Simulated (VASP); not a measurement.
Computed with LDA (Ceperley-Alder, Perdew-Zunger), VASP's LDA PAW potentials (set 64) (plane waves; VASP 6.6.1).

Input for VASP

File POSCAR:
```
Ta
1
   -6.5628819704     6.5628819704     6.5628819704
    6.5628819704    -6.5628819704     6.5628819704
    6.5628819704     6.5628819704    -6.5628819704
Ta
64
Direct
  0.0000000000   0.0000000000   0.0000000000
  0.0000000000   0.0000000000   0.2500000000
  0.0000000000   0.0000000000   0.5000000000
  0.0000000000   0.0000000000   0.7500000000
  0.0000000000   0.2500000000   0.0000000000
  0.0000000000   0.2500000000   0.2500000000
  0.0000000000   0.2500000000   0.5000000000
  0.0000000000   0.2500000000   0.7500000000
  0.0000000000   0.5000000000   0.0000000000
  0.0000000000   0.5000000000   0.2500000000
  0.0000000000   0.5000000000   0.5000000000
  0.0000000000   0.5000000000   0.7500000000
  0.0000000000   0.7500000000   0.0000000000
  0.0000000000   0.7500000000   0.2500000000
  0.0000000000   0.7500000000   0.5000000000
  0.0000000000   0.7500000000   0.7500000000
  0.2500000000   0.0000000000   0.0000000000
  0.2500000000   0.0000000000   0.2500000000
  0.2500000000   0.0000000000   0.5000000000
  0.2500000000   0.0000000000   0.7500000000
  0.2500000000   0.2500000000   0.0000000000
  0.2500000000   0.2500000000   0.2500000000
  0.2500000000   0.2500000000   0.5000000000
  0.2500000000   0.2500000000   0.7500000000
  0.2500000000   0.5000000000   0.0000000000
  0.2500000000   0.5000000000   0.2500000000
  0.2500000000   0.5000000000   0.5000000000
  0.2500000000   0.5000000000   0.7500000000
  0.2500000000   0.7500000000   0.0000000000
  0.2500000000   0.7500000000   0.2500000000
  0.2500000000   0.7500000000   0.5000000000
  0.2500000000   0.7500000000   0.7500000000
  0.5000000000   0.0000000000   0.0000000000
  0.5000000000   0.0000000000   0.2500000000
  0.5000000000   0.0000000000   0.5000000000
  0.5000000000   0.0000000000   0.7500000000
  0.5000000000   0.2500000000   0.0000000000
  0.5000000000   0.2500000000   0.2500000000
  0.5000000000   0.2500000000   0.5000000000
  0.5000000000   0.2500000000   0.7500000000
  0.5000000000   0.5000000000   0.0000000000
  0.5000000000   0.5000000000   0.2500000000
  0.5000000000   0.5000000000   0.5000000000
  0.5000000000   0.5000000000   0.7500000000
  0.5000000000   0.7500000000   0.0000000000
  0.5000000000   0.7500000000   0.2500000000
  0.5000000000   0.7500000000   0.5000000000
  0.5000000000   0.7500000000   0.7500000000
  0.7500000000   0.0000000000   0.0000000000
  0.7500000000   0.0000000000   0.2500000000
  0.7500000000   0.0000000000   0.5000000000
  0.7500000000   0.0000000000   0.7500000000
  0.7500000000   0.2500000000   0.0000000000
  0.7500000000   0.2500000000   0.2500000000
  0.7500000000   0.2500000000   0.5000000000
  0.7500000000   0.2500000000   0.7500000000
  0.7500000000   0.5000000000   0.0000000000
  0.7500000000   0.5000000000   0.2500000000
  0.7500000000   0.5000000000   0.5000000000
  0.7500000000   0.5000000000   0.7500000000
  0.7500000000   0.7500000000   0.0000000000
  0.7500000000   0.7500000000   0.2500000000
  0.7500000000   0.7500000000   0.5000000000
  0.7500000000   0.7500000000   0.7500000000
```

**KPOINTS**
```
Automatic mesh
0
Gamma
3 3 3
0 0 0
```

**QPOINTS**
```
k-points along high-symmetry lines
13
Line-mode
Cartesian
  0.000000   0.000000   0.000000 ! GAMMA
  0.000000   0.304744   0.000000 ! H

  0.000000   0.304744   0.000000 ! H
  0.152372   0.152372   0.000000 ! N

  0.152372   0.152372   0.000000 ! N
  0.000000   0.000000   0.000000 ! GAMMA

  0.000000   0.000000   0.000000 ! GAMMA
  0.152372   0.152372   0.152372 ! P

  0.152372   0.152372   0.152372 ! P
  0.000000   0.304744   0.000000 ! H

  0.152372   0.152372   0.152372 ! P
  0.152372   0.152372   0.000000 ! N
```

**INCAR**
```
# general
SYSTEM          =Ta
PREC            =Accurate
ENCUT           =400   # plane-wave cut-off (eV)
LREAL           =.False.   # projection in real space or not
LASPH           =.True.

# electronic loop
EDIFF           =1E-7   # SCF stop (eV)
NELM            =100
ALGO            =Normal   # blocked Davidson
LMAXMIX         =6   # l cut-off of mixed one-centre charges

# smearing
ISMEAR          =1   # Methfessel-Paxton
SIGMA           =0.1   # width (eV)

# ions
IBRION          =6   # finite differences
NSW             =1   # most ionic steps
ISIF            =2   # forces and stress, cell fixed
POTIM           =0.015   # step
NFREE           =2

# output
LWAVE           =.False.
LCHARG          =.False.

# other
LPHON_DISPERSION=.True.
```

POTCAR, in this order: Ta_pv (LDA.64 set). Program: vasp_std.

The resulting files:

**OSZICAR**
```
       N       E                     dE             d eps       ncg     rms          rms(c)
DAV:   1     0.722199826379E+04    0.72220E+04   -0.33220E+05  3408   0.146E+03
DAV:   2    -0.359435645682E+03   -0.75814E+04   -0.73605E+04  3448   0.487E+02
DAV:   3    -0.826214832758E+03   -0.46678E+03   -0.43384E+03  4160   0.103E+02
DAV:   4    -0.849664257309E+03   -0.23449E+02   -0.21976E+02  3960   0.182E+01
DAV:   5    -0.850677438519E+03   -0.10132E+01   -0.10056E+01  4320   0.317E+00    0.112E+02
DAV:   6    -0.827575931935E+03    0.23102E+02   -0.26272E+01  3736   0.100E+01    0.542E+01
DAV:   7    -0.820820232917E+03    0.67557E+01   -0.20390E+01  3808   0.840E+00    0.262E+00
DAV:   8    -0.820705737650E+03    0.11450E+00   -0.48077E-01  3984   0.137E+00    0.533E-01
DAV:   9    -0.820705981217E+03   -0.24357E-03   -0.15192E-02  4128   0.171E-01    0.241E-01
DAV:  10    -0.820705957346E+03    0.23872E-04   -0.57141E-04  4088   0.448E-02    0.446E-02
DAV:  11    -0.820705960154E+03   -0.28082E-05   -0.20638E-05  4160   0.742E-03    0.381E-03
DAV:  12    -0.820705960142E+03    0.11860E-07   -0.66972E-07  3232   0.110E-03
   1 F= -.82070596E+03 E0= -.82071135E+03  d E =0.161840E-01
 Found     1 degrees of freedom:
       N       E                     dE             d eps       ncg     rms          rms(c)
DAV:   1    -0.820699756105E+03    0.62040E-02   -0.95194E-01  5328   0.190E+00    0.163E-01
DAV:   2    -0.820704904818E+03   -0.51487E-02   -0.57499E-02  5376   0.463E-01    0.864E-02
DAV:   3    -0.820704874752E+03    0.30066E-04   -0.20640E-03  6304   0.123E-01    0.692E-02
DAV:   4    -0.820704812243E+03    0.62509E-04   -0.26709E-04  5784   0.476E-02    0.346E-02
DAV:   5    -0.820704809623E+03    0.26206E-05   -0.96300E-05  6000   0.226E-02    0.169E-02
DAV:   6    -0.820704806549E+03    0.30737E-05   -0.24641E-05  5984   0.144E-02    0.871E-03
DAV:   7    -0.820704806277E+03    0.27205E-06   -0.42192E-06  6112   0.526E-03    0.398E-03
DAV:   8    -0.820704806066E+03    0.21131E-06   -0.14588E-06  6128   0.346E-03    0.142E-03
DAV:   9    -0.820704806049E+03    0.17113E-07   -0.26669E-07  4136   0.158E-03
   2 F= -.82070481E+03 E0= -.82071020E+03  d E =0.161751E-01
       N       E                     dE             d eps       ncg     rms          rms(c)
DAV:   1    -0.820689390668E+03    0.15415E-01   -0.29644E+00  5112   0.300E+00    0.310E-01
DAV:   2    -0.820705282752E+03   -0.15892E-01   -0.17889E-01  5296   0.827E-01    0.167E-01
DAV:   3    -0.820705022558E+03    0.26019E-03   -0.71958E-03  6242   0.239E-01    0.133E-01
DAV:   4    -0.820704833723E+03    0.18883E-03   -0.10166E-03  5808   0.926E-02    0.650E-02
DAV:   5    -0.820704816613E+03    0.17110E-04   -0.31561E-04  6058   0.466E-02    0.309E-02
DAV:   6    -0.820704807582E+03    0.90315E-05   -0.74710E-05  5984   0.244E-02    0.154E-02
DAV:   7    -0.820704806673E+03    0.90837E-06   -0.14770E-05  6184   0.101E-02    0.723E-03
DAV:   8    -0.820704806159E+03    0.51384E-06   -0.44940E-06  6128   0.618E-03    0.286E-03
DAV:   9    -0.820704806084E+03    0.75728E-07   -0.10517E-06  5256   0.312E-03    0.167E-03
DAV:  10    -0.820704806045E+03    0.38868E-07   -0.28886E-07  4256   0.173E-03
   3 F= -.82070481E+03 E0= -.82071020E+03  d E =0.161751E-01
```

### OUTCAR
```
------------------------ aborting loop because EDIFF is reached ----------------------------------------
  FORCE on cell =-STRESS in cart. coord.  units (eV):
  Direction    XX          YY          ZZ          XY          YZ          ZX
  --------------------------------------------------------------------------------------
  Total      -43.7153034    -43.7148223    -43.7148223      0.0000000     -0.0000000     -0.0000000
  in kB      -61.9441513    -61.9434696    -61.9434696      0.0000000     -0.0000000     -0.0000000
  external PRESSURE =     -61.9436968 kB  Pullay stress =       0.0000000 kB
  volume of cell :     1130.69
      direct lattice vectors                 reciprocal lattice vectors
    -6.562881970  6.562881970  6.562881970     0.000000000  0.076186042  0.076186042
     6.562881970 -6.562881970  6.562881970     0.076186042  0.000000000  0.076186042
     6.562881970  6.562881970 -6.562881970     0.076186042  0.076186042  0.000000000
 POSITION                                       TOTAL-FORCE (eV/Angst)
 -----------------------------------------------------------------------------------
     -0.01500      0.00000      0.00000         0.154089      0.000000      0.000000
      1.64072      1.64072     -1.64072        -0.017090     -0.010637      0.010637
      3.28144      3.28144     -3.28144         0.003051      0.004674     -0.004674
      4.92216      4.92216     -4.92216        -0.017605     -0.011315      0.011315
      1.64072     -1.64072      1.64072        -0.017090      0.010637     -0.010637
      3.28144      0.00000      0.00000        -0.013589      0.000000      0.000000
      4.92216      1.64072     -1.64072        -0.002909     -0.001231      0.001231
      6.56288      3.28144     -3.28144         0.006559      0.000014     -0.000014
      3.28144     -3.28144      3.28144         0.003051     -0.004674      0.004674
      4.92216     -1.64072      1.64072        -0.002909      0.001231     -0.001231
      6.56288      0.00000      0.00000         0.010115      0.000000      0.000000
      8.20360      1.64072     -1.64072        -0.002978      0.001223     -0.001223
      4.92216     -4.92216      4.92216        -0.017605      0.011315     -0.011315
      6.56288     -3.28144      3.28144         0.006559     -0.000014      0.000014
      8.20360     -1.64072      1.64072        -0.002978     -0.001223      0.001223
      9.84432      0.00000      0.00000        -0.014303      0.000000      0.000000
     -1.64072      1.64072      1.64072        -0.017605      0.011315      0.011315
      0.00000      3.28144      0.00000        -0.000506     -0.000017      0.000000
      1.64072      4.92216     -1.64072         0.001203     -0.001191     -0.000976
      3.28144      6.56288     -3.28144        -0.002625      0.000000      0.002271
      0.00000      0.00000      3.28144        -0.000506      0.000000     -0.000017
      1.64072      1.64072      1.64072        -0.017090     -0.010637     -0.010637
      3.28144      3.28144      0.00000        -0.002554     -0.002204      0.000000
      4.92216      4.92216     -1.64072         0.001224      0.001042      0.001273
      1.64072     -1.64072      4.92216         0.001203     -0.000976     -0.001191
      3.28144      0.00000      3.28144        -0.002554      0.000000     -0.002204
      4.92216      1.64072      1.64072        -0.002909     -0.001231     -0.001231
      6.56288      3.28144      0.00000        -0.001199      0.000024      0.000000
      3.28144     -3.28144      6.56288        -0.002625      0.002271      0.000000
      4.92216     -1.64072      4.92216         0.001224      0.001273      0.001042
      6.56288     -0.00000      3.28144        -0.001199      0.000000      0.000024
      8.20360      1.64072      1.64072        -0.002978      0.001223      0.001223
     -3.28144      3.28144      3.28144         0.003051     -0.004674     -0.004674
     -1.64072      4.92216      1.64072         0.001224      0.001273     -0.001042
      0.00000      6.56288      0.00000         0.000896      0.000000      0.000000
      1.64072      8.20360     -1.64072         0.001203      0.001191     -0.000976
     -1.64072      1.64072      4.92216         0.001224     -0.001042      0.001273
      0.00000      3.28144      3.28144         0.006559     -0.000014     -0.000014
      1.64072      4.92216      1.64072         0.001203     -0.001191      0.000976
      3.28144      6.56288      0.00000        -0.003050      0.000000      0.000000
      0.00000      0.00000      6.56288         0.000896      0.000000      0.000000
      1.64072      1.64072      4.92216         0.001203      0.000976     -0.001191
      3.28144      3.28144      3.28144         0.003051      0.004674      0.004674
      4.92216      4.92216      1.64072         0.001224      0.001042     -0.001273
      1.64072     -1.64072      8.20360         0.001203     -0.000976      0.001191
      3.28144     -0.00000      6.56288        -0.003050      0.000000      0.000000
      4.92216      1.64072      4.92216         0.001224     -0.001273      0.001042
      6.56288      3.28144      3.28144         0.006559      0.000014      0.000014
     -4.92216      4.92216      4.92216        -0.017090      0.010637      0.010637
     -3.28144      6.56288      3.28144        -0.002554      0.000000      0.002204
     -1.64072      8.20360      1.64072         0.001224     -0.001273     -0.001042
      0.00000      9.84432      0.00000        -0.000506      0.000017      0.000000
     -3.28144      3.28144      6.56288        -0.002554      0.002204      0.000000
     -1.64072      4.92216      4.92216        -0.002909      0.001231      0.001231
     -0.00000      6.56288      3.28144        -0.001199      0.000000     -0.000024
      1.64072      8.20360      1.64072         0.001203      0.001191      0.000976
     -1.64072      1.64072      8.20360         0.001224     -0.001042     -0.001273
     -0.00000      3.28144      6.56288        -0.001199     -0.000024      0.000000
      1.64072      4.92216      4.92216        -0.002978     -0.001223     -0.001223
      3.28144      6.56288      3.28144        -0.002625      0.000000     -0.002271
      0.00000      0.00000      9.84432        -0.000506      0.000000      0.000017
      1.64072      1.64072      8.20360         0.001203      0.000976      0.001191
      3.28144      3.28144      6.56288        -0.002625     -0.002271      0.000000
      4.92216      4.92216      4.92216        -0.017605     -0.011315     -0.011315
 -----------------------------------------------------------------------------------
    total drift:                                0.000173     -0.000000     -0.000000
  FREE ENERGIE OF THE ION-ELECTRON SYSTEM (eV)
  ---------------------------------------------------
  free  energy   TOTEN  =      -820.7048060447 eV

  energy  without entropy=     -820.7209811418  energy(sigma->0) =     -820.71019774
```
(Selected blocks of OUTCAR.)

The cell is a supercell, built from Ta (bcc).
